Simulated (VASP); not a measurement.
# LuSi2Ru2 (I4/mmm) in VASP: further runs, part 2 of 2

VASP 6.6.1.

**3. Single point, r2SCAN**

This run uses another cell than the first one, of 16.11 Å³/atom, 1.014 times its volume.

Input file POSCAR:

```
LuSi2Ru2
1.0
    0.0000000000      4.1339337250      0.0000002075
    4.1339337250      0.0000000000      0.0000002075
    2.0669670990      2.0669670990     -4.7122483657
Si Lu Ru
2 1 2
Direct
    0.3697271308      0.3697271308      0.2605457385
    0.6302728692      0.6302728692      0.7394542615
    0.0000000000      0.0000000000      0.0000000000
    0.7500000000      0.2500000000      0.5000000000
    0.2500000000      0.7500000000      0.5000000000
```

Input file INCAR.step1:

```
PREC = Accurate ; ENCUT = 520
ISMEAR = -1 ; SIGMA = 0.1
LREAL = False ; LASPH = True
NELM = 100 ; NBANDS = 38
GGA = PE ; ALGO = Normal
EDIFF = 1E-4 ; LWAVE = True
LCHARG = False
```

Input file INCAR.step2:

```
PREC = Accurate ; ENCUT = 520
EDIFF = 1E-6 ; ISMEAR = -1
SIGMA = 0.1 ; LREAL = False
LASPH = True ; NELM = 100
ALGO = Normal ; ISIF = 2
LWAVE = False ; LCHARG = False
METAGGA = R2SCAN ; LMIXTAU = True
NBANDS = 38 ; ISTART = 1
```

Input file KPOINTS:

```
Automatic mesh
0
Gamma
  5 5 5
```

Potentials or basis: VASP PAW PBE potentials, release 64 (Si, Lu, Ru_pv).

Launch:

```console
$ cat potpaw_PBE.64/Si/POTCAR potpaw_PBE.64/Lu/POTCAR potpaw_PBE.64/Ru_pv/POTCAR > POTCAR
$ cp INCAR.step1 INCAR
$ mpirun -np 1 vasp_std > vasp.out
$ cp INCAR.step2 INCAR
$ mpirun -np 1 vasp_std > vasp.out
```

OUTCAR:

```text
PREC = Accurate
   ENCUT = 520
   EDIFF = 1E-6
   ISMEAR = -1
   LREAL = False
   LASPH = True
   NELM = 100
   ISIF = 2
   METAGGA = R2SCAN
   ISTART = 1

 ion  position               nearest neighbor table
   1  0.370  0.370  0.261-   4 2.35   5 2.35   5 2.35   4 2.35   2 2.46   3 3.17   3 3.17   3 3.17
                             3 3.17
   2  0.630  0.630  0.739-   4 2.35   5 2.35   5 2.35   4 2.35   1 2.46   3 3.17   3 3.17   3 3.17
                             3 3.17
   3  0.000  0.000  0.000-   4 3.13   5 3.13   4 3.13   5 3.13   4 3.13   5 3.13   4 3.13   5 3.13
                             2 3.17   1 3.17   2 3.17   1 3.17   2 3.17   1 3.17   2 3.17   1 3.17
   4  0.750  0.250  0.500-   1 2.35   2 2.35   1 2.35   2 2.35   5 2.92   5 2.92   5 2.92   5 2.92
                             3 3.13   3 3.13   3 3.13   3 3.13
   5  0.250  0.750  0.500-   1 2.35   2 2.35   1 2.35   2 2.35   4 2.92   4 2.92   4 2.92   4 2.92
                             3 3.13   3 3.13   3 3.13   3 3.13

  LATTYP: Found a body centered tetragonal cell.
 ALAT       =     4.1339337250
 C/A-ratio  =     2.2797891242

  Lattice vectors:

 A1 = (  -2.0669670990,   2.0669666260,   4.7122485732)
 A2 = (   2.0669666260,  -2.0669670990,   4.7122485732)
 A3 = (   2.0669670990,   2.0669670990,  -4.7122483657)

Analysis of symmetry for initial positions (statically):
=====================================================================
 Subroutine PRICEL returns:
 Original cell was already a primitive cell.

 Routine SETGRP: Setting up the symmetry group for a
 body centered tetragonal supercell.

 Subroutine GETGRP returns: Found 16 space group operations
 (whereof 16 operations were pure point group operations)
 out of a pool of 16 trial point group operations.

The static configuration has the point symmetry D_4h.

Analysis of symmetry for dynamics (positions and initial velocities):
=====================================================================
 Subroutine PRICEL returns:
 Original cell was already a primitive cell.

 Routine SETGRP: Setting up the symmetry group for a
 body centered tetragonal supercell.

[... 126 lines left out ...]
  Thomas-Fermi vector in A             =   2.604876
   LORBIT       =      0    0 simple, 1 ext, 2 COOP (PROOUT), +10 PAW based schemes
   METAGGA = R2SCAN    functional components
   LHFCALC =     F    Hartree Fock is set to
   AEXX    =    0.0000 exact exchange contribution
   IVDW    =     0    specifies the selected vdW correction
   LEPSILON=     F    determine dielectric tensor
   LRPA    =     F    only Hartree local field effects (RPA)
 non-spin polarized calculation
  energy-cutoff  :      520.00
  volume of cell :       80.53
 maximum number of plane-waves:      2179
   NGX = 15   NGY = 15   NGZ = 21

 number of electron      60.9999986 magnetization

 Free energy of the ion-electron system (eV)
  ---------------------------------------------------
  ext. energy  EPLUGINS =         0.00000000
  ---------------------------------------------------
  free energy    TOTEN  =      -111.16346574 eV

  energy without entropy =     -111.08949732  energy(sigma->0) =     -111.12648153

 E-fermi :   8.2574     XC(G=0): -13.1223

 val. band max:        8.1937337514   @ k =   0.4000   0.4000   0.2000
 cond. band min:       8.2669683423   @ k =  -0.2000   0.2000   0.0000
 fundamental gap:      0.0732345910
 Fermi energy:         8.2573829334

 k-point     1 :       0.0000    0.0000    0.0000
  band No.  band energies     occupation
      1     -49.6027      2.00000
      2     -35.3941      2.00000
      3     -35.3941      2.00000
      4     -35.1505      2.00000
      5     -35.1391      2.00000
      6     -35.1391      2.00000
[... 727 lines left out ...]
     37      12.7466      0.00000
     38      13.5459      0.00000

------------------------ aborting loop because EDIFF is reached ----------------------------------------

  FORCE on cell =-STRESS in cart. coord.  units (eV):
  Direction    XX          YY          ZZ          XY          YZ          ZX
  --------------------------------------------------------------------------------------
  -------------------------------------------------------------------------------------
  Total        0.2816664      0.2816664      0.1529011      0.0000000      0.0000000      0.0000000
  in kB        5.6039014      5.6039014      3.0420466      0.0000000      0.0000001      0.0000001
  external PRESSURE =       4.7499498 kB  Pullay stress =       0.0000000 kB

 VOLUME and BASIS-vectors are now :
 -----------------------------------------------------------------------------
  energy-cutoff  :      520.00
  volume of cell :       80.53
      direct lattice vectors                 reciprocal lattice vectors
     0.000000000  4.133933725  0.000000207    -0.000000005  0.241900341  0.106106469
     4.133933725  0.000000000  0.000000207     0.241900341 -0.000000005  0.106106469
     2.066967099  2.066967099 -4.712248366     0.000000011  0.000000011 -0.212212914

 POSITION                                       TOTAL-FORCE (eV/Angst)
 -----------------------------------------------------------------------------------
      2.06697      2.06697     -1.22776        -0.000000     -0.000000      0.048845
      4.13393      4.13393     -3.48449         0.000000      0.000000     -0.048845
      0.00000      0.00000      0.00000         0.000000     -0.000000      0.000000
      2.06697      4.13393     -2.35612         0.000000     -0.000000     -0.000000
      4.13393      2.06697     -2.35612        -0.000000      0.000000      0.000000
 -----------------------------------------------------------------------------------
    total drift:                               -0.000000     -0.000000     -0.000000

  FREE ENERGIE OF THE ION-ELECTRON SYSTEM (eV)
  ---------------------------------------------------
  free  energy   TOTEN  =      -111.1634657434 eV

  energy  without entropy=     -111.0894973162  energy(sigma->0) =     -111.12648153
```

OUTCAR.step1:

```text
PREC = Accurate
   ENCUT = 520
   ISMEAR = -1
   LREAL = False
   LASPH = True
   NELM = 100
[... 965 lines left out ...]
      0.00000      0.00000      0.00000         0.000000     -0.000000      0.000000
      2.06697      4.13393     -2.35612        -0.000000     -0.000000      0.000000
      4.13393      2.06697     -2.35612         0.000000      0.000000      0.000000
 -----------------------------------------------------------------------------------
    total drift:                               -0.000000     -0.000000     -0.000000

  FREE ENERGIE OF THE ION-ELECTRON SYSTEM (eV)
  ---------------------------------------------------
  free  energy   TOTEN  =       -38.1385755835 eV

  energy  without entropy=      -38.0608714019  energy(sigma->0) =      -38.09972349
```

OSZICAR.step1:

```text
N       E                     dE             d eps       ncg     rms          rms(c)
DAV:   1     0.510050231535E+03    0.51005E+03   -0.29608E+04  2156   0.451E+03
DAV:   2     0.101659408532E+02   -0.49988E+03   -0.48193E+03  1656   0.772E+02
DAV:   3    -0.367224050118E+02   -0.46888E+02   -0.44446E+02  1486   0.137E+02
DAV:   4    -0.398397422018E+02   -0.31173E+01   -0.30772E+01  2072   0.327E+01
DAV:   5    -0.399554923438E+02   -0.11575E+00   -0.11554E+00  1896   0.501E+00    0.206E+01
DAV:   6    -0.385479573158E+02    0.14075E+01   -0.80901E+00  1994   0.331E+01    0.597E+00
DAV:   7    -0.382544881484E+02    0.29347E+00   -0.26332E+00  2268   0.215E+01    0.513E+00
DAV:   8    -0.381419168662E+02    0.11257E+00   -0.60772E-01  1958   0.681E+00    0.114E+00
DAV:   9    -0.381387009971E+02    0.32159E-02   -0.29398E-02  2220   0.124E+00    0.304E-01
DAV:  10    -0.381386158641E+02    0.85133E-04   -0.67123E-03  1840   0.398E-01    0.134E-01
DAV:  11    -0.381385755835E+02    0.40281E-04   -0.53593E-04  1708   0.124E-01
   1 F= -.38138576E+02 E0= -.38099723E+02  d E =-.777042E-01
```

Run time: 84 s. Hardware: 1 thread of Intel Xeon 6975P-C (Granite Rapids), shared host; peak memory 0.24 GiB.

What came out:

- Free energy: -111.1635 eV
- Pressure: 0.5 GPa
- Largest force: 0.049 eV/Å

Forces on the atoms (eV/Å):
```
Si   0.000  0.000  0.049
Si   0.000  0.000 -0.049
Lu   0.000  0.000  0.000
Ru   0.000  0.000  0.000
Ru   0.000  0.000  0.000
```

Stress tensor (GPa, compression positive):
```
0.56 0.00 0.00
0.00 0.56 0.00
0.00 0.00 0.30
```

Caveat: the PAW data sets were made with another functional, which shifts forces and pressure a little; spin-orbit coupling is left out, which moves the levels of the heavy elements.

**4. Single point, r2SCAN**

This run uses another cell than the first one, of 16.11 Å³/atom, 1.015 times its volume.

Input file POSCAR:

```
LuSi2Ru2
1.0
    0.0000000000      4.1361453617      0.0000002076
    4.1361453617      0.0000000000      0.0000002076
    2.0680729172      2.0680729172     -4.7089415941
Si Lu Ru
2 1 2
Direct
    0.3693113848      0.3693113848      0.2613772304
    0.6306886152      0.6306886152      0.7386227696
    0.0000000000      0.0000000000      0.0000000000
    0.7500000000      0.2500000000      0.5000000000
    0.2500000000      0.7500000000      0.5000000000
```

Input file INCAR.step1:

```
SYSTEM = LuSi2Ru2
  ALGO = Normal
  EDIFF = 1E-4
  ENCUT = 520
  GGA = PE
  ISMEAR = 1
  LASPH = .TRUE.
  LCHARG = .FALSE.
  LREAL = .FALSE.
  LWAVE = .TRUE.
  NBANDS = 38
  NELM = 60
  PREC = Accurate
  SIGMA = 0.025
```

Input file INCAR.step2:

```
SYSTEM = LuSi2Ru2
  ALGO = Normal
  EDIFF = 1E-6
  ENCUT = 520
  ISIF = 2
  ISMEAR = 1
  ISTART = 1
  LASPH = .TRUE.
  LCHARG = .FALSE.
  LMIXTAU = .TRUE.
  LREAL = .FALSE.
  LWAVE = .FALSE.
  METAGGA = R2SCAN
  NBANDS = 38
  NELM = 60
  PREC = Accurate
  SIGMA = 0.025
```

Input file KPOINTS:

```
k-points
0
G
  5 5 5
  0 0 0
```

Potentials or basis: VASP PAW PBE potentials, release 64 (Si, Lu, Ru_pv).

Launch:

```console
$ cat potpaw_PBE.64/Si/POTCAR potpaw_PBE.64/Lu/POTCAR potpaw_PBE.64/Ru_pv/POTCAR > POTCAR
$ cp INCAR.step1 INCAR
$ mpirun -np 1 vasp_std > vasp.out
$ cp INCAR.step2 INCAR
$ mpirun -np 1 vasp_std > vasp.out
```

OUTCAR:

```text
SYSTEM = LuSi2Ru2
   EDIFF = 1E-6
   ENCUT = 520
   ISIF = 2
   ISMEAR = 1
   ISTART = 1
   LASPH = .TRUE.
   LREAL = .FALSE.
   METAGGA = R2SCAN
   NELM = 60
   PREC = Accurate

 ion  position               nearest neighbor table
   1  0.369  0.369  0.261-   5 2.35   4 2.35   4 2.35   5 2.35   2 2.46   3 3.17   3 3.17   3 3.17
                             3 3.17   3 3.48
   2  0.631  0.631  0.739-   5 2.35   4 2.35   4 2.35   5 2.35   1 2.46   3 3.17   3 3.17   3 3.17
                             3 3.17   3 3.48
   3  0.000  0.000  0.000-   4 3.13   5 3.13   4 3.13   5 3.13   4 3.13   5 3.13   4 3.13   5 3.13
                             2 3.17   1 3.17   2 3.17   1 3.17   2 3.17   1 3.17   2 3.17   1 3.17
   4  0.750  0.250  0.500-   1 2.35   2 2.35   2 2.35   1 2.35   5 2.92   5 2.92   5 2.92   5 2.92
[... 938 lines left out ...]
  Total        0.3105594      0.3105594      0.1697608      0.0000000      0.0000000      0.0000000
  in kB        6.1764710      6.1764710      3.3762387      0.0000000      0.0000001      0.0000001
  external PRESSURE =       5.2430602 kB  Pullay stress =       0.0000000 kB

 VOLUME and BASIS-vectors are now :
 -----------------------------------------------------------------------------
  energy-cutoff  :      520.00
  volume of cell :       80.56
      direct lattice vectors                 reciprocal lattice vectors
     0.000000000  4.136145362  0.000000208    -0.000000005  0.241770995  0.106180980
     4.136145362  0.000000000  0.000000208     0.241770995 -0.000000005  0.106180980
     2.068072917  2.068072917 -4.708941594     0.000000011  0.000000011 -0.212361937

 POSITION                                       TOTAL-FORCE (eV/Angst)
 -----------------------------------------------------------------------------------
      2.06807      2.06807     -1.23081        -0.000000     -0.000000      0.057324
      4.13615      4.13615     -3.47813         0.000000      0.000000     -0.057324
      0.00000      0.00000      0.00000        -0.000000      0.000000      0.000000
      2.06807      4.13615     -2.35447        -0.000000     -0.000000      0.000000
      4.13615      2.06807     -2.35447         0.000000      0.000000      0.000000
 -----------------------------------------------------------------------------------
    total drift:                                0.000000     -0.000000     -0.000000

  FREE ENERGIE OF THE ION-ELECTRON SYSTEM (eV)
  ---------------------------------------------------
  free  energy   TOTEN  =      -111.1209354700 eV

  energy  without entropy=     -111.1205328584  energy(sigma->0) =     -111.12080127
```

OUTCAR.step1:

```text
SYSTEM = LuSi2Ru2
   EDIFF = 1E-4
   ENCUT = 520
   GGA = PE
   ISMEAR = 1
   LASPH = .TRUE.
   LREAL = .FALSE.
   NELM = 60
[... 965 lines left out ...]
      0.00000      0.00000      0.00000         0.000000     -0.000000     -0.000000
      2.06807      4.13615     -2.35447        -0.000000     -0.000000     -0.000000
      4.13615      2.06807     -2.35447         0.000000      0.000000      0.000000
 -----------------------------------------------------------------------------------
    total drift:                                0.000000     -0.000000     -0.000000

  FREE ENERGIE OF THE ION-ELECTRON SYSTEM (eV)
  ---------------------------------------------------
  free  energy   TOTEN  =       -38.0914886621 eV

  energy  without entropy=      -38.0910079226  energy(sigma->0) =      -38.09132842
```

It took 2.1 min on 1 thread of Intel Xeon 6975P-C (Granite Rapids), shared host; peak memory 0.24 GiB.

Results:

```
Free energy   : -111.1209 eV
Pressure      : 0.5 GPa
Largest force : 0.057 eV/Å
```

Forces in eV/Å, atoms in the order of the input:
```
Si   0.000  0.000  0.057
Si   0.000  0.000 -0.057
Lu   0.000  0.000  0.000
Ru   0.000  0.000  0.000
Ru   0.000  0.000  0.000
```

Levels at points of the mesh, in eV from the Fermi level:
```tsv
k point	band 26	band 27	band 28	band 29	band 30	band 31	band 32	band 33	band 34	band 35
(0.00, 0.00, 0.00)	-1.72	-0.72	-0.56	-0.24	-0.24	-0.17	0.33	1.74	3.55	3.55
```

Caveat: the PAW data sets were made with another functional, which shifts forces and pressure a little; spin-orbit coupling is left out, which moves the levels of the heavy elements.

**5. The runs side by side**

| level | cell | smearing | gap on the mesh (eV) | pressure (GPa) | largest force (eV/Å) |
| --- | --- | --- | --- | --- | --- |
| PBEsol | a = 4.104, b = 4.104, c = 5.535 Å, angles 68.2, 68.2, 90.0°, 5 atoms | fermi-dirac 0.1 eV | none | 0.3 | 0.02 |
| r2SCAN | a = 4.134, b = 4.134, c = 5.545 Å, angles 68.1, 68.1, 90.0°, 5 atoms | fermi-dirac 0.1 eV | none | 0.5 | 0.05 |
| r2SCAN | a = 4.136, b = 4.136, c = 5.543 Å, angles 68.1, 68.1, 90.0°, 5 atoms | methfessel-paxton 0.025 eV | none | 0.5 | 0.06 |

Alike in all rows: task single point; potentials or basis VASP PAW PBE potentials, release 64 (Si, Lu, Ru_pv); no spin polarisation; k mesh 5 × 5 × 5; cutoff (eV) 520.

Caveats: the PAW data sets were made with another functional, which shifts forces and pressure a little; spin-orbit coupling is left out, which moves the levels of the heavy elements.

Absolute energies hang on the potentials; compare differences alone.
